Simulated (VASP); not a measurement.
Energy against volume of EuO (rock salt). Level of theory: vdW-DF-cx, VASP's PBE PAW potentials (set 64) (plane waves; VASP 6.6.1). Settings: 520 eV cut-off, 9×9×9 Γ-centred mesh, Gaussian smearing of 0.050 eV, potentials Eu_2 O.

The 4f electrons are frozen in the core of the lanthanide potential, so 4f levels, which can set the real gap, and their magnetism are missing.

```tsv
V (Å³/atom)	E (eV/atom)
13.931	-4.78989
14.376	-4.80825
14.821	-4.81413
15.265	-4.80949
```

Task: Fit these four points and predict the energy of the run at 15.710 Å³/atom.

Result: A cubic in V^(−2/3), the third-order Birch-Murnaghan form, passes through the four points with V0 = 14.83 Å³/atom and B0 = 126 GPa, and gives -4.7959 eV/atom there. The run gave -4.7960 eV/atom, -0.0 meV/atom from the fit; all five points give B0 = 126 GPa.

The compound is EuO in the rock salt structure. It was relaxed first, which changed the volume by -13 %.
